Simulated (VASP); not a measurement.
Input:

```xyz
2
Lattice="1.3725 -2.3772 0.0000 1.3725 2.3772 0.0000 0.0000 0.0000 4.3974" Properties=species:S:1:pos:R:3 pbc="T T T"
Tc     1.3725     0.7924     1.0994
Tc     1.3725    -0.7924     3.2981
```

The numbers are results of PBE GGA, VASP's PBE PAW potentials (set 64) (plane waves; VASP), not measurements. Settings: 480 eV cut-off, 14×14×8 Γ-centred mesh, first-order Methfessel-Paxton smearing of 0.10 eV, potentials Tc_pv.

Each row applies one change to this cell, which was relaxed at other settings and keeps the small stress of the first row; at a fixed cut-off the stress holds a Pulay part, so it need not integrate to ΔE exactly. Stress is in GPa, positive when the cell is compressed.

```json
[
 {"change": "none", "ΔE (meV/atom)": "0.0", "σxx": "0.84", "σyy": "0.84", "σzz": "0.78", "largest shear component, with its sign (GPa)": "0.00", "largest force (eV/Å)": "0.000"},
 {"change": "atom 2 (Tc) moved by 0.050 Å along x", "ΔE (meV/atom)": "1.3", "σxx": "1.01", "σyy": "0.80", "σzz": "0.96", "largest shear component, with its sign (GPa)": "-1.24", "largest force (eV/Å)": "0.140"},
 {"change": "uniaxial strain of +1.0 % along x with the ions relaxed", "ΔE (meV/atom)": "0.6", "σxx": "-3.40", "σyy": "-1.75", "σzz": "-1.17", "largest shear component, with its sign (GPa)": "0.00", "largest force (eV/Å)": "0.004"},
 {"change": "uniaxial strain of +0.5 % along x with the ions relaxed", "ΔE (meV/atom)": "-0.2", "σxx": "-1.25", "σyy": "-0.55", "σzz": "-0.21", "largest shear component, with its sign (GPa)": "0.00", "largest force (eV/Å)": "0.003"},
 {"change": "biaxial strain of -1.5 % in the xy plane", "ΔE (meV/atom)": "18.7", "σxx": "12.80", "σyy": "12.80", "σzz": "6.66", "largest shear component, with its sign (GPa)": "0.00", "largest force (eV/Å)": "0.000"},
 {"change": "atom 1 (Tc) moved by 0.050 Å along z", "ΔE (meV/atom)": "0.6", "σxx": "1.20", "σyy": "1.20", "σzz": "1.17", "largest shear component, with its sign (GPa)": "0.00", "largest force (eV/Å)": "0.057"},
 {"change": "atom 1 (Tc) moved by 0.075 Å along x", "ΔE (meV/atom)": "3.6", "σxx": "1.09", "σyy": "0.86", "σzz": "1.14", "largest shear component, with its sign (GPa)": "1.68", "largest force (eV/Å)": "0.239"},
 {"change": "atom 2 (Tc) moved by -0.200 Å along z", "ΔE (meV/atom)": "38.5", "σxx": "4.41", "σyy": "4.41", "σzz": "10.26", "largest shear component, with its sign (GPa)": "0.00", "largest force (eV/Å)": "1.246"},
 {"change": "isotropic strain of -2.0 %", "ΔE (meV/atom)": "59.7", "σxx": "21.95", "σyy": "21.95", "σzz": "22.11", "largest shear component, with its sign (GPa)": "0.00", "largest force (eV/Å)": "0.000"}
]
```

Failed runs are left out, and for metals the shear rows, which the mesh's noise covers.

The compound is Tc in the hcp structure.
